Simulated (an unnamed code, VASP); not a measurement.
# Cross-check of Te2Mo (2H-MoTe2 bilayer, 2H (AA')) between VASP and the unnamed code, part 2 of 2

One calculation is typed for both programs; each brings its own data sets. How far apart do they land? Of the first pair: The structure shown is the start of the unnamed-code relaxation below; VASP solves that cell, so the two are compared at the walk's first step.

VASP 6.6.1 and the unnamed code.

So far: The structure; the unnamed code: relaxation, PBE with D3(BJ).

### 3. VASP: single point, PBE with D3(BJ), start cell, pair 1

Level of this step: PBE with D3(BJ), no spin polarisation; plane waves and PAW (Te, Mo_sv) (VASP).

The same cell, functional, mesh and smearing now go to VASP, with its own data sets.

Lines of VASP's logs that name or quote its potential files are left out.

The input, INCAR:

```
SYSTEM = Te2Mo
PREC = Accurate
ENCUT = 400
EDIFF = 1E-06
NELM = 120
ISMEAR = -1
SIGMA = 0.05
LREAL = .FALSE.
ALGO = Normal
GGA = PE
IVDW = 12
NBANDS = 32
LASPH = .TRUE.
LORBIT = 11
LWAVE = .FALSE.
LCHARG = .FALSE.
ISIF = 2
LDIPOL = .TRUE.
IDIPOL = 3
DIPOL = 0.5 0.5 0.5
LVHAR = .TRUE.
GGA_COMPAT = .FALSE.
EFERMI = MIDGAP
NELMDL = -8
KPAR = 2
```

The input, POSCAR:

```
Te2Mo
1.0
    3.5500000000      0.0000000000      0.0000000000
   -1.7750000000      3.0743900000      0.0000000000
    0.0000000000      0.0000000000     52.6482050000
Te Mo
4 2
Direct
    0.3333332791      0.6666665582      0.3969745977
    0.3333332791      0.6666665582      0.4686599097
    0.0000000000      0.0000000000      0.5313401093
    0.0000000000      0.0000000000      0.6030254023
    0.0000000000      0.0000000000      0.4328172442
    0.3333332791      0.6666665582      0.5671827558
```

The input, KPOINTS:

```
Automatic mesh
0
Gamma
12 12 1
0 0 0
```

Potentials, in the order of the species: Te and Mo_sv (PBE family, release 64).

Launch:

```console
> mpirun -np 2 vasp_std
```

Numbers of over 12 decimals in the logs are rounded to 6 here.

The log of the run:

```text
[banner, memory and clock lines left out]
running    2 mpi-ranks, on    1 nodes
 distrk:  each k-point on    1 cores,    2 groups
 distr:  one band on    1 cores,    1 groups

 POSCAR found type information on POSCAR TeMo
 POSCAR found :  2 types and       6 ions
 LDA part: xc-table for (Slater+PW92), standard interpolation
|                                                                             |
|           W    W    AA    RRRRR   N    N  II  N    N   GGGG   !!!           |
|           W    W   A  A   R    R  NN   N  II  NN   N  G    G  !!!           |
|           W    W  A    A  R    R  N N  N  II  N N  N  G       !!!           |
|           W WW W  AAAAAA  RRRRR   N  N N  II  N  N N  G  GGG   !            |
|           WW  WW  A    A  R   R   N   NN  II  N   NN  G    G                |
|           W    W  A    A  R    R  N    N  II  N    N   GGGG   !!!           |
|                                                                             |
|     One of the lattice vectors is very long (>50 A), but AMIN is rather     |
|     large. This can spoil convergence since charge sloshing might occur     |
|     along the long lattice vector. If problems with convergence are         |
|     observed, try to decrease AMIN to a smaller value (e.g. 0.01).          |
|     Note: This warning only applies if the self-consistency cycle is        |
|     used.                                                                   |
|                                                                             |

 POSCAR, INCAR and KPOINTS ok, starting setup
 FFT: planning ... GRIDC
 FFT: planning ... GRID_SOFT
 FFT: planning ... GRID
 WAVECAR not read
 entering main loop
       N       E                     dE             d eps       ncg     rms          rms(c)
DAV:   1     0.374256171253E+03    0.37426E+03   -0.21155E+04  1568   0.986E+02
DAV:   2    -0.295924633099E+01   -0.37722E+03   -0.37146E+03  1688   0.243E+02
DAV:   3    -0.359758042534E+02   -0.33017E+02   -0.32624E+02  1544   0.665E+01
DAV:   4    -0.373239344701E+02   -0.13481E+01   -0.13353E+01  1776   0.131E+01
DAV:   5    -0.373468547329E+02   -0.22920E-01   -0.22872E-01  1616   0.201E+00
DAV:   6    -0.373476034088E+02   -0.74868E-03   -0.74831E-03  1792   0.298E-01
DAV:   7    -0.373476200364E+02   -0.16628E-04   -0.16622E-04  1608   0.500E-02
DAV:   8    -0.373476208044E+02   -0.76794E-06   -0.76762E-06  1520   0.829E-03    0.190E+01
DAV:   9    -0.366401877452E+02    0.70743E+00   -0.11368E+01  1344   0.160E+01    0.884E+00
DAV:  10    -0.366790229410E+02   -0.38835E-01   -0.14105E+01  1360   0.150E+01    0.716E+00
DAV:  11    -0.359020019548E+02    0.77702E+00   -0.27094E+00  1400   0.726E+00    0.311E+00
DAV:  12    -0.359095032563E+02   -0.75013E-02   -0.62968E-01  1584   0.334E+00    0.152E+00
DAV:  13    -0.358839083321E+02    0.25595E-01   -0.13228E-01  1424   0.167E+00    0.378E-01
DAV:  14    -0.358837897840E+02    0.11855E-03   -0.66793E-03  1648   0.398E-01    0.235E-01
[...]
DAV:  22    -0.358838458070E+02   -0.80951E-04   -0.27099E-06  1088   0.517E-03    0.527E-03
DAV:  23    -0.358838852082E+02   -0.39401E-04   -0.14431E-06  1024   0.356E-03    0.254E-03
DAV:  24    -0.358839156283E+02   -0.30420E-04   -0.98028E-07   968   0.335E-03    0.441E-03
DAV:  25    -0.358839295979E+02   -0.13970E-04   -0.25659E-07   888   0.155E-03    0.305E-03
DAV:  26    -0.358839340922E+02   -0.44943E-05   -0.63071E-08   808   0.955E-04    0.181E-03
DAV:  27    -0.358839393062E+02   -0.52140E-05   -0.18131E-07   856   0.154E-03    0.766E-04
DAV:  28    -0.358839403372E+02   -0.10310E-05   -0.24285E-08   728   0.536E-04    0.846E-04
DAV:  29    -0.358839408932E+02   -0.55592E-06   -0.55867E-09   728   0.269E-04
   1 F= -.38582595E+02 E0= -.38582582E+02  d E =-.253896E-04
```

Hardware: 2 MPI ranks of Intel Xeon Platinum 8375C at 2.90GHz (Ice Lake), shared host.

From OUTCAR (step 3):

```text
ion  position               nearest neighbor table
   1  0.333  0.667  0.397-   5 2.79   5 2.79   5 2.79
   2  0.333  0.667  0.469-   5 2.79   5 2.79   5 2.79
   3  0.000  0.000  0.531-   6 2.79   6 2.79   6 2.79
   4  0.000  0.000  0.603-   6 2.79   6 2.79   6 2.79
   5  0.000  0.000  0.433-   1 2.79   1 2.79   1 2.79   2 2.79   2 2.79   2 2.79
   6  0.333  0.667  0.567-   3 2.79   4 2.79   3 2.79   4 2.79   3 2.79   4 2.79

  LATTYP: Found a hexagonal cell.
 ALAT       =     3.5500000000
 C/A-ratio  =    14.8304802817

 Subroutine GETGRP returns: Found 12 space group operations
 (whereof  6 operations were pure point group operations)

The static configuration has the point symmetry C_3v.
 The point group associated with its full space group is D_3d.

 Found     19 irreducible k-points:

   k-points           NKPTS =     19   k-points in BZ     NKDIM =     19   number of bands    NBANDS=     32

   dimension x,y,z NGX =    24 NGY =   24 NGZ =  350
   dimension x,y,z NGXF=    48 NGYF=   48 NGZF=  700

   ENCUT  =  400.0 eV  29.40 Ry    5.42 a.u.   5.79  5.79 85.86*2*pi/ulx,y,z

   NELECT =      52.0000    total number of electrons

 k-points in reciprocal lattice and weights: Automatic mesh
   0.00000000  0.00000000  0.00000000       0.007
   0.08333333  0.00000000  0.00000000       0.042
   0.16666667  0.00000000  0.00000000       0.042
   0.25000000  0.00000000  0.00000000       0.042
   0.33333333  0.00000000  0.00000000       0.042
   0.41666667  0.00000000  0.00000000       0.042
   0.50000000  0.00000000  0.00000000       0.021
   0.08333333  0.08333333  0.00000000       0.042
   0.16666667  0.08333333  0.00000000       0.083
[...]
0.33333333  0.25000000  0.00000000       0.083
   0.33333333  0.33333333  0.00000000       0.014

 dipolmoment           0.000000      0.000000     -0.000007 electrons x Angstroem

 average (electrostatic) potential at core
       1 -95.6147       2 -95.6367       3 -95.6368       4 -95.6148       5 -82.9744
       6 -82.9745

 E-fermi :  -0.9637

 k-point     1 :       0.0000    0.0000    0.0000
  band No.  band energies     occupation
    ...
     22      -2.1461      2.00000
     23      -2.1461      2.00000
     24      -2.1250      2.00000
     25      -2.1250      2.00000
     26      -1.4724      1.99992
     27       1.4436      0.00000
     28       1.4436      0.00000
     29       1.5513      0.00000
     30       1.5514      0.00000
     31       1.6600      0.00000
    ...

 k-point     2 :       0.0833    0.0000    0.0000
  band No.  band energies     occupation
    ...
     22      -2.2458      2.00000
     23      -2.2240      2.00000
     24      -2.1224      2.00000
     25      -2.0939      2.00000
     26      -1.4970      1.99995
     27       1.0736      0.00000
     28       1.1379      0.00000
     29       1.1748      0.00000
     30       1.2415      0.00000
     31       1.3700      0.00000
    ...

 k-point     3 :       0.1667    0.0000    0.0000
  band No.  band energies     occupation
    ...
     22      -2.5169      2.00000
     23      -2.4322      2.00000
     24      -2.2233      2.00000
     25      -2.1349      2.00000
     26      -1.7699      2.00000
     27       0.3179      0.00000
     28       0.4395      0.00000
     29       0.5986      0.00000
     30       0.7526      0.00000
     31       0.9537      0.00000
    ...

 Edisp (eV)   -2.69865

  Total      -4.94403    -4.94403    -8.43474    -0.00000     0.00000     0.00000
  in kB     -13.78543   -13.78543   -23.51858    -0.00000     0.00000     0.00000
  external pressure =      -17.03 kB  Pullay stress =        0.00 kB

  energy-cutoff  :      400.00
  volume of cell :      574.61
      direct lattice vectors                 reciprocal lattice vectors
     3.550000000  0.000000000  0.000000000     0.281690141  0.162633888  0.000000000
    -1.775000000  3.074390000  0.000000000     0.000000000  0.325267777  0.000000000
     0.000000000  0.000000000 52.648205000     0.000000000  0.000000000  0.018994000

 POSITION                                       TOTAL-FORCE (eV/Angst)
 -----------------------------------------------------------------------------------
      0.00000      2.04959     20.90000        -0.000000     -0.000000      1.067864
      0.00000      2.04959     24.67410        -0.000000      0.000000     -0.984227
      0.00000      0.00000     27.97410         0.000000     -0.000000      0.984227
      0.00000      0.00000     31.74821         0.000000      0.000000     -1.067864
      0.00000      0.00000     22.78705         0.000000      0.000000     -0.016206
      0.00000      2.04959     29.86115        -0.000000     -0.000000      0.016206
 -----------------------------------------------------------------------------------
    total drift:                                0.000000      0.000840     -0.000664

  FREE ENERGIE OF THE ION-ELECTRON SYSTEM (eV)
  ---------------------------------------------------
  free  energy   TOTEN  =       -38.5825948984 eV

  energy  without entropy=      -38.5825695088  energy(sigma->0) =      -38.58258220

 vacuum level on the upper side and lower side of the slab         3.339         3.339

 total charge
# of ion       s       p       d       tot
------------------------------------------
    1        1.385   1.949   0.052   3.386
    2        1.388   1.943   0.055   3.386
    3        1.388   1.943   0.055   3.386
    4        1.385   1.949   0.052   3.386
    5        2.238   6.126   3.892  12.256
    6        2.238   6.126   3.892  12.256
--------------------------------------------------
tot         10.021  20.035   7.998  38.054

[... 3 further parts left out ...]
```

### 4. Comparison

Known differences besides the potentials themselves: the unnamed code cuts the interaction across the vacuum, VASP repeats the sheet with a dipole correction (LDIPOL); the data sets hold 92 valence electrons in the unnamed code (on its default PAW (the set named soft_2) files) and 52 in VASP; the cutoff is 420 eV in the unnamed code and 400 eV in VASP. Total energies have different zeros and are not compared.

Forces (eV/Å; atoms numbered as in POSCAR):

```
atom       unnamed x, y, z          VASP x, y, z
 Te1   0.000, 0.000, 1.077   0.000, 0.000, 1.068
 Te2  0.000, 0.000, -0.995  0.000, 0.000, -0.984
 Te3   0.000, 0.000, 0.995   0.000, 0.000, 0.984
 Te4  0.000, 0.000, -1.077  0.000, 0.000, -1.068
 Mo5  0.000, 0.000, -0.016  0.000, 0.000, -0.016
 Mo6   0.000, 0.000, 0.016   0.000, 0.000, 0.016
```

The forces differ by 4.9 meV/Å r.m.s., which is 1.0 % of the r.m.s. force of 0.484 eV/Å (both taken over all components). Where the cell holds vacuum, a pressure given here is an average over it and none of the material.

### 5. The unnamed code: relaxation, PBE with D3(BJ)

This run makes the geometry at which the two programs are then compared.

The structure compared here is the end of the unnamed-code relaxation.

This is the run of step 2 again, met here at its other cell.

### 6. VASP: single point, PBE with D3(BJ), relaxed cell, pair 2

The same cell, functional, mesh and smearing now go to VASP, with its own data sets.

INCAR is that of step 3.

The input, POSCAR:

```
Te2Mo
1.0
    3.5003073275      0.0000000000      0.0000000000
   -1.7501536638      3.0313550667      0.0000000000
    0.0000000000      0.0000000000     52.6482052597
Te Mo
4 2
Direct
    0.3333333333      0.6666666667      0.4004245111
    0.3333333333      0.6666666667      0.4694592600
    0.0000000000      0.0000000000      0.5305407400
    0.0000000000      0.0000000000      0.5995754889
    0.0000000000      0.0000000000      0.4349245810
    0.3333333333      0.6666666667      0.5650754190
```

KPOINTS is that of step 3.

Launch:

```console
> mpirun -np 2 vasp_std
```

The log of the run:

```text
[banner, memory and clock lines left out]
running    2 mpi-ranks, on    1 nodes
[...]
LDA part: xc-table for (Slater+PW92), standard interpolation
 [... a notice as in an earlier step ...]

 POSCAR, INCAR and KPOINTS ok, starting setup
[...]
entering main loop
       N       E                     dE             d eps       ncg     rms          rms(c)
DAV:   1     0.369145357780E+03    0.36915E+03   -0.21448E+04  1616   0.990E+02
DAV:   2    -0.421943779214E+01   -0.37336E+03   -0.36711E+03  1680   0.246E+02
DAV:   3    -0.360461024746E+02   -0.31827E+02   -0.31351E+02  1536   0.662E+01
DAV:   4    -0.372348015467E+02   -0.11887E+01   -0.11806E+01  1784   0.126E+01
[...]
DAV:  27    -0.359606176756E+02   -0.37172E-05   -0.16709E-07   808   0.163E-03    0.140E-03
DAV:  28    -0.359606189180E+02   -0.12424E-05   -0.39478E-08   728   0.766E-04    0.137E-03
DAV:  29    -0.359606195443E+02   -0.62630E-06   -0.11720E-08   720   0.412E-04
   1 F= -.38807395E+02 E0= -.38807386E+02  d E =-.185107E-04
```

Parts of OUTCAR (step 6):

```text
 Edisp (eV)   -2.84678

  Total      -0.19420    -0.19420    -0.12595     0.00000    -0.00000    -0.00000
  in kB      -0.55698    -0.55698    -0.36122     0.00000    -0.00000    -0.00000
  external pressure =       -0.49 kB  Pullay stress =        0.00 kB

 POSITION                                       TOTAL-FORCE (eV/Angst)
 -----------------------------------------------------------------------------------
     -0.00000      2.02090     21.08163        -0.000000      0.000000     -0.012993
     -0.00000      2.02090     24.71619         0.000000     -0.000000      0.016300
      0.00000      0.00000     27.93202        -0.000000      0.000000     -0.016300
      0.00000      0.00000     31.56657         0.000000     -0.000000      0.012993
      0.00000      0.00000     22.89800        -0.000000     -0.000000     -0.001580
     -0.00000      2.02090     29.75021         0.000000     -0.000000      0.001580
 -----------------------------------------------------------------------------------
    total drift:                                0.000000     -0.000000     -0.000000

  FREE ENERGIE OF THE ION-ELECTRON SYSTEM (eV)
  ---------------------------------------------------
  free  energy   TOTEN  =       -38.8073948180 eV

  energy  without entropy=      -38.8073763073  energy(sigma->0) =      -38.80738556

[... 1 part as in an earlier step ...]

[... 2 further parts left out ...]
[key lines of the parts left out:]
E-fermi :  -0.8225
```

### 7. Differences

What differs besides the data sets and the points named for the pairs above, as far as they apply: the data sets hold 92 valence electrons in the unnamed code (on its default PAW (the set named soft_2) files) and 52 in VASP. Total energies have different zeros and are not compared.

Both answers:

```
              quantity  unnamed  VASP  difference
gap on the k mesh (eV)   0.881  0.875      +0.006
```

The largest component of a force difference here is 16 meV/Å. A gap on the mesh is an upper bound, since the band edges may lie between its points. Where the cell holds vacuum, a pressure given here is an average over it and none of the material.

### 8. Summary of results

```
r.m.s. force difference (single point, PBE with D3(BJ), start cell, pair 1)           : 1.0 % of the r.m.s. force
difference in gap on the k mesh (single point, PBE with D3(BJ), relaxed cell, pair 2) : 0.0064 eV
r.m.s. force difference (single point, PBE with D3(BJ), relaxed cell, pair 2)         : 7 meV/Å
```

What this shows: The r.m.s. force difference is 7 meV/Å (single point, PBE with D3(BJ), relaxed cell, pair 2), within the 12 meV/Å picked in this series as the mark of a large difference. The data sets hold unlike numbers of valence electrons (92 in the unnamed code and 52 in VASP), so part of the differences may come from the potentials. Such differences can come from data sets, numerical settings and the points named under the comparisons, not from the functional's error against experiment.

[Lines on the potential files, build, host, timing and source positions are cut from VASP's logs without a mark.]

[Logs are printed without paths, hosts, clocks, repeated set-up lines and the standing remarks that a program may print on its own settings, such as how far it seeks lower states.]

[Hosts, paths, dates, database ids (printed as entryN), source tags and the programs' standing remarks are cut or masked in the printed files.]

[VASP runs that did not converge can be left out without a line of their own.]
